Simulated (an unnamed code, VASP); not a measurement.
**GaN ((6,0) GaN nanotube): VASP beside the unnamed code**

Wanted: the spread between two codes on one cell, functional and k mesh. Of the first pair: The structure shown is the start of the unnamed-code relaxation below; VASP solves that cell, so the two are compared at the walk's first step.

Method: plane waves, with VASP 6.6.1 beside it; PBE, in the unnamed code.

### Step 1. The structure

The cell holds 24 atoms: 12 Ga and 12 N. Its edges and angles: a = 12.920 Å, b = 12.920 Å, c = 5.550 Å, α = 90.0°, β = 90.0°, γ = 90.0°. Vacuum lies along a and b. The structure's axis is c.

As a file:

```cif
data_structure
_symmetry_space_group_name_H-M 'P 1'
_symmetry_Int_Tables_number 1
_cell_length_a 12.9200
_cell_length_b 12.9200
_cell_length_c 5.5500
_cell_angle_alpha 90.000
_cell_angle_beta 90.000
_cell_angle_gamma 90.000
_cell_volume 926.44
loop_
_atom_site_label
_atom_site_type_symbol
_atom_site_fract_x
_atom_site_fract_y
_atom_site_fract_z
_atom_site_occupancy
Ga1 Ga 0.26316 0.49999 0.00000 1
Ga2 Ga 0.38157 0.70509 0.00000 1
Ga3 Ga 0.38157 0.29489 0.00000 1
Ga4 Ga 0.61841 0.70509 0.00000 1
Ga5 Ga 0.61841 0.29489 0.00000 1
Ga6 Ga 0.73682 0.49999 0.00000 1
Ga7 Ga 0.29489 0.61841 0.50000 1
Ga8 Ga 0.29489 0.38157 0.50000 1
Ga9 Ga 0.49999 0.73682 0.50000 1
Ga10 Ga 0.49999 0.26316 0.50000 1
Ga11 Ga 0.70509 0.61841 0.50000 1
Ga12 Ga 0.70509 0.38157 0.50000 1
N13 N 0.26316 0.49999 0.33333 1
N14 N 0.38157 0.70509 0.33333 1
N15 N 0.38157 0.29489 0.33333 1
N16 N 0.61841 0.70509 0.33333 1
N17 N 0.61841 0.29489 0.33333 1
N18 N 0.73682 0.49999 0.33333 1
N19 N 0.29489 0.61841 0.83333 1
N20 N 0.29489 0.38157 0.83333 1
N21 N 0.49999 0.73682 0.83333 1
N22 N 0.49999 0.26316 0.83333 1
N23 N 0.70509 0.61841 0.83333 1
N24 N 0.70509 0.38157 0.83333 1
```

### Step 2. The unnamed code: relaxation, PBE

The unnamed code runs on its default PAW (the set named soft_2) files.

The two programs are compared at the cell with which this relaxation starts, whose forces are those of its first step.

Input file input.yaml:

```yaml
crystal:
  lattice:
    - [12.92, 0.0, 0.0]
    - [0.0, 12.92, 0.0]
    - [0.0, 0.0, 5.55]
  atoms:
    - { symbol: Ga, position: [0.263157895, 0.499990354, 0.0] }
    - { symbol: Ga, position: [0.381574124, 0.70509328, 0.0] }
    - { symbol: Ga, position: [0.381574124, 0.294887428, 0.0] }
    - { symbol: Ga, position: [0.618406583, 0.70509328, 0.0] }
    - { symbol: Ga, position: [0.618406583, 0.294887428, 0.0] }
    - { symbol: Ga, position: [0.736822813, 0.499990354, 0.0] }
    - { symbol: "N", position: [0.263157895, 0.499990354, 0.333333333] }
    - { symbol: "N", position: [0.381574124, 0.70509328, 0.333333333] }
    - { symbol: "N", position: [0.381574124, 0.294887428, 0.333333333] }
    - { symbol: "N", position: [0.618406583, 0.70509328, 0.333333333] }
    - { symbol: "N", position: [0.618406583, 0.294887428, 0.333333333] }
    - { symbol: "N", position: [0.736822813, 0.499990354, 0.333333333] }
    - { symbol: Ga, position: [0.294887428, 0.618406583, 0.5] }
    - { symbol: Ga, position: [0.294887428, 0.381574124, 0.5] }
    - { symbol: Ga, position: [0.499990354, 0.736822813, 0.5] }
    - { symbol: Ga, position: [0.499990354, 0.263157895, 0.5] }
    - { symbol: Ga, position: [0.70509328, 0.618406583, 0.5] }
    - { symbol: Ga, position: [0.70509328, 0.381574124, 0.5] }
    - { symbol: "N", position: [0.294887428, 0.618406583, 0.833333333] }
    - { symbol: "N", position: [0.294887428, 0.381574124, 0.833333333] }
    - { symbol: "N", position: [0.499990354, 0.736822813, 0.833333333] }
    - { symbol: "N", position: [0.499990354, 0.263157895, 0.833333333] }
    - { symbol: "N", position: [0.70509328, 0.618406583, 0.833333333] }
    - { symbol: "N", position: [0.70509328, 0.381574124, 0.833333333] }
kpoints:
  mp_grid: { grid: [1, 1, 15] }
scf:
  occupations: { method: fermi_dirac, width: 0.05 }
hamiltonian:
  xc: pbe
relax:
  cell: { fix: [a, b, alpha, beta, gamma] }
  max_steps: 45
  f_tol: 0.03
```

Run with:

```sh
dft run input.yaml --threads 4 --pin off --max-ram 16384MiB --backend cpu --events-out ev --progress --plain --runs-dir out
```

Numbers of over 12 decimals in the logs are rounded to 6 here.

The log of the run:

```text
Engine: dft, aarch64-unknown-linux-gnu
Pseudopotentials: kind: paw
Pseudopotential: Ga, paw, valence charge 13, recommended cutoff 420 eV (normal), Ga.paw
Pseudopotential: N, paw, valence charge 5, recommended cutoff 420 eV (normal), N.paw
Functional definition: PBE
  parameter kappa = 0.804
  parameter beta = 0.066725
  exchange = pbe_x(kappa = kappa, mu = beta*pi^2/3)
  correlation = pbe_c(beta = beta)
Crystal: 24 atoms, lattice volume = 926.442 Å³
Basis set: ecut = 420 eV, 18155 PW (Γ), exchange–correlation on 180×180×80 points (8 copies of the dense FFT grid, shifted against one another)
Bands: 132, of which v1, the nominal top of the filled ones, is band 108 counted from 1 (107 counted from 0)
Symmetry: 8 space group operations
Space group: P42mc (ITA 105), of the structure as read, at distance tolerance 9.7e-5 Å
k-points: 8 of 15 (time reversal used)
Non-local potential: Ga, projectors of the file, l = 0: 2, l = 1: 2, l = 2: 3, l = 3: 1
Non-local potential: N, projectors of the file, l = 0: 2, l = 1: 2, l = 2: 1
PAW form: soft (Blöchl's): semilocal exchange-correlation on the pseudo side does not see the compensation charge
PAW one-centre angular grid: Ga, 590 points (default); XC on 64 Gauss nodes
PAW one-centre angular grid: N, 110 points (default); XC on 64 Gauss nodes
Initial density: superposition of atomic densities (neutral atoms: chi_scale 0, normalization atom), corrected by the library's trained network
Initial wavefunctions: pseudopotential atomic-orbital guess
Functional: x = pbe(κ = 0.804, μ = 0.219515), c = pbe(β = 0.066725)
SCF iter   1: F=—  HF=-50002.775277 eV  |F-HF|=—  |Δ(HF+E_count)|=         —  Δρ=1.76e-3  dr2=2.49e-2  ethr=1.77e-3  ⟨swp⟩=6.4  Hψ=4491  notcnv=0  defer=28
preconditioner: auto → Resta (q_TF=auto, 2.140 Å⁻¹)  ε∞=2.5  [insulator: Δε(μ)=1.640 eV  Ē_g=14.708 eV  σ=0.050 eV  W_gap=1.00  n_scr=150 (ndim 8)  ℏωp=17.9 eV  f_vac=0.594  D(μ)=0.00/eV (n_scr^D=0)  ε∞_Penn≈2.5  vacuum switching on, ρ_ref=1.6e-2 e/Å³]
SCF iter   2: F=—  HF=-50002.785322 eV  |F-HF|=—  |Δ(HF+E_count)|=   1.00e-2  Δρ=8.59e-4  dr2=3.77e-3  ethr=1.15e-5  ⟨swp⟩=2.0  Hψ=1550  notcnv=0  defer=146
SCF iter   3: F=—  HF=-50002.789954 eV  |F-HF|=—  |Δ(HF+E_count)|=   4.63e-3  Δρ=3.45e-4  dr2=9.30e-4  ethr=1.75e-6  ⟨swp⟩=2.0  Hψ=1225  notcnv=0  defer=146
SCF iter   4: F=—  HF=-50002.790692 eV  |F-HF|=—  |Δ(HF+E_count)|=   7.39e-4  Δρ=7.34e-5  dr2=4.00e-5  ethr=4.30e-7  ⟨swp⟩=2.0  Hψ=1614  notcnv=0  defer=146
SCF iter   5: F=—  HF=-50002.790461 eV  |F-HF|=—  |Δ(HF+E_count)|=   2.31e-4  Δρ=3.07e-5  dr2=6.28e-6  ethr=1.85e-8  ⟨swp⟩=2.0  Hψ=1774  notcnv=0  defer=146
SCF iter   6: F=—  HF=-50002.790466 eV  |F-HF|=—  |Δ(HF+E_count)|=   4.15e-6  Δρ=1.10e-5  dr2=8.67e-7  ethr=2.91e-9  ⟨swp⟩=2.0  Hψ=1774  notcnv=0  defer=146
SCF iter   7: F=—  HF=-50002.790466 eV  |F-HF|=—  |Δ(HF+E_count)|=   8.90e-7  Δρ=4.04e-6  dr2=1.74e-7  ethr=4.01e-10  ⟨swp⟩=2.0  Hψ=1754  notcnv=0  defer=146
SCF iter   8: F=-50002.790466 eV  HF=-50002.790466 eV  |F-HF|=1.08e-8  |Δ(HF+E_count)|=   5.86e-9  Δρ=1.37e-6  dr2=1.06e-8  ethr=4.63e-11  ⟨swp⟩=4.0  Hψ=3153  notcnv=0
SCF 1 converged in 8 iterations: F = -50002.790466 eV  dr2 = 1.06e-8
  greatest PAW one-centre occupation: 0.996 electrons in one spin orbital (limit 2), on the Ga atom at site 17 (counted from 0), in its partial waves of l = 2
relax step   1: F+E_penalty+E_count = -50002.79046647 eV  Δ(F+E_penalty+E_count) = +0.000e0 eV  max|allowed force component| = 9.830e-1 eV/Å  Δτ_max = 0.0000 Å  P = +1.872 GPa  Ω = 926.442 Å³  fix = [a, b, alpha, beta, gamma]  reactions: a +2.358, b +2.358 GPa  (8 SCF iters, dr2 threshold 1.00e-7 eV, accepted)
[...]
relax step   4: F+E_penalty+E_count = -50003.85283496 eV  Δ(F+E_penalty+E_count) = -8.634e-4 eV  max|allowed force component| = 2.041e-3 eV/Å  Δτ_max = 0.0048 Å  P = +0.007 GPa  Ω = 917.410 Å³  energy of the carried Pulay correction = +7.916e-3 eV  fix = [a, b, alpha, beta, gamma]  reactions: a +0.005, b +0.005 GPa  (7 SCF iters, dr2 threshold 2.38e-8 eV, accepted)
[...]
relax step   5: F+E_penalty+E_count = -50003.84534656 eV  Δ(F+E_penalty+E_count) = +7.488e-3 eV  max|allowed force component| = 2.399e-3 eV/Å  Δτ_max = 0.0000 Å  P = -0.004 GPa  Ω = 917.410 Å³  fix = [a, b, alpha, beta, gamma]  reactions: a +0.001, b +0.001 GPa  stress off target by 1.34e-2 GPa on what of the cell is left free  SCF on the basis re-selected at this cell (its energy is not comparable with the rows above)  (6 SCF iters)
basis re-selected at this cell: Δ(F+E_penalty+E_count) = +7.488e-3 eV, ΔP = -0.010 GPa vs the last step (what re-selecting the basis moved, of the pressure what is left beyond the Pulay correction that the steps carried, after the strain that the cell walked since its last selection, with what the two solves' SCF thresholds leave and, on support functions, any second-order correction that the steps lacked; it is no m [...]
SCF converged after 6 iterations
Free energy (F): -50003.845347 eV
Harris-Foulkes:  -50003.845347 eV  (|F-HF|=2.18e-11)
Internal energy: -50003.845347 eV  (E = F + TS)
E sigma→0 (E₀):  -50003.845347 eV
Entropy (-TS):   -0.000000 eV (-0.000 meV/atom)
Fermi energy:    -0.105868 eV
--- Per-component energies (eV) ---
  E_band       = -2336.099340
  E_kinetic    = 2929.417403
  E_local      = -75917.507668  (includes V_loc(G=0)·N_el)
  E_nonlocal   = 5675.170965
  E_hartree    = 35886.459820
  E_xc         = -1532.288794
  E_vxc        = -1588.984398  (∫ρ·V_xc dr)
  E_paw        = -25419.409891  (= ΣΔE_a)
  E_vpaw       = -5207.114795  (= ΣTr[D̂ρ^β])
  E_aug_tail   = -0.000402  (compensation charges beyond the density's cutoff)
  E_ewald      = 8374.313220
  E_smearing   = -0.000000  (= −TS)
  E_closure    = 0.000000  (closes the sum)
  Σ components = -50003.845347   (vs F -50003.845347, Δ=0.00e0)
--- Forces (eV/Å), atoms counted from 1 ---
  atom   1  Ga     0.00130860     0.00000000     0.00233192
  atom   2  Ga     0.00121158    -0.00164472     0.00234523
  atom   3  Ga     0.00121158     0.00164472     0.00234523
  atom   4  Ga    -0.00121158    -0.00164472     0.00234523
  atom   5  Ga    -0.00121158     0.00164472     0.00234523
  atom   6  Ga    -0.00130860     0.00000000     0.00233192
  atom   7  N     -0.00140270    -0.00000000    -0.00222609
  atom   8  N     -0.00085778     0.00139907    -0.00239870
  atom   9  N     -0.00085778    -0.00139907    -0.00239870
  atom  10  N      0.00085778     0.00139907    -0.00239870
  atom  11  N      0.00085778    -0.00139907    -0.00239870
  atom  12  N      0.00140270    -0.00000000    -0.00222609
  atom  13  Ga     0.00164472    -0.00121158     0.00234523
  atom  14  Ga     0.00164472     0.00121158     0.00234523
  atom  15  Ga     0.00000000    -0.00130860     0.00233192
  atom  16  Ga     0.00000000     0.00130860     0.00233192
  atom  17  Ga    -0.00164472    -0.00121158     0.00234523
  atom  18  Ga    -0.00164472     0.00121158     0.00234523
  atom  19  N     -0.00139907     0.00085778    -0.00239870
  atom  20  N     -0.00139907    -0.00085778    -0.00239870
  atom  21  N     -0.00000000     0.00140270    -0.00222609
  atom  22  N     -0.00000000    -0.00140270    -0.00222609
  atom  23  N      0.00139907     0.00085778    -0.00239870
  atom  24  N      0.00139907    -0.00085778    -0.00239870
  max |Σ_I F_I| component: 4.43e-6 eV/Å
--- Stress (GPa, compression-positive) ---
        0.001389       0.000000      -0.000000
        0.000000       0.001389      -0.000000
       -0.000000      -0.000000      -0.013438
  P = ⅓ Tr σ = -0.0036 GPa (-0.036 kbar)
--- Relaxed structure (4 steps of the walk, 4 accepted, 1 SCFs on fresh bases) ---
  F+E_penalty+E_count = -50003.84534656 eV   max|allowed force component| = 2.399e-3 eV/Å   (the final SCF, on the basis selected at the relaxed cell)
  cell:  # Å, volume = 917.4104 Å³
    - [12.92, 0.0, 0]
    - [0.0, 12.92, 0.0]
    - [0, 0.0, 5.495898]
  atoms:
    - { symbol: Ga, position: [0.262100, 0.499990, -0.0018482] }
    - { symbol: Ga, position: [0.381017, 0.706051, -0.00185419] }
    - { symbol: Ga, position: [0.381017, 0.293929, -0.00185419] }
    - { symbol: Ga, position: [0.618963, 0.706051, -0.00185419] }
    - { symbol: Ga, position: [0.618963, 0.293929, -0.00185419] }
    - { symbol: Ga, position: [0.737881, 0.499990, -0.0018482] }
    - { symbol: N, position: [0.248462, 0.499990, 0.335179] }
    - { symbol: N, position: [0.374205, 0.717857, 0.335189] }
    - { symbol: N, position: [0.374205, 0.282123, 0.335189] }
    - { symbol: N, position: [0.625776, 0.717857, 0.335189] }
    - { symbol: N, position: [0.625776, 0.282123, 0.335189] }
    - { symbol: N, position: [0.751519, 0.499990, 0.335179] }
    - { symbol: Ga, position: [0.293929, 0.618963, 0.498146] }
    - { symbol: Ga, position: [0.293929, 0.381017, 0.498146] }
    - { symbol: Ga, position: [0.499990, 0.737881, 0.498152] }
    - { symbol: Ga, position: [0.499990, 0.262100, 0.498152] }
    - { symbol: Ga, position: [0.706051, 0.618963, 0.498146] }
    - { symbol: Ga, position: [0.706051, 0.381017, 0.498146] }
    - { symbol: N, position: [0.282123, 0.625776, 0.835189] }
    - { symbol: N, position: [0.282123, 0.374205, 0.835189] }
    - { symbol: N, position: [0.499990, 0.751519, 0.835179] }
    - { symbol: N, position: [0.499990, 0.248462, 0.835179] }
    - { symbol: N, position: [0.717857, 0.625776, 0.835189] }
    - { symbol: N, position: [0.717857, 0.374205, 0.835189] }
```

Run time: 2.6 min. Hardware: 4 threads of Arm Neoverse V1, shared host; peak memory 2.6 GiB.

[end of part 1 of 2]

[Lines on the potential files, build, host, timing and source positions are cut from VASP's logs without a mark.]

[Logs are printed without paths, hosts, clocks, repeated set-up lines and the standing remarks that a program may print on its own settings, such as how far it seeks lower states.]

[Hosts, paths, dates, database ids (printed as entryN), source tags and the programs' standing remarks are cut or masked in the printed files.]

[VASP runs that did not converge can be left out without a line of their own.]
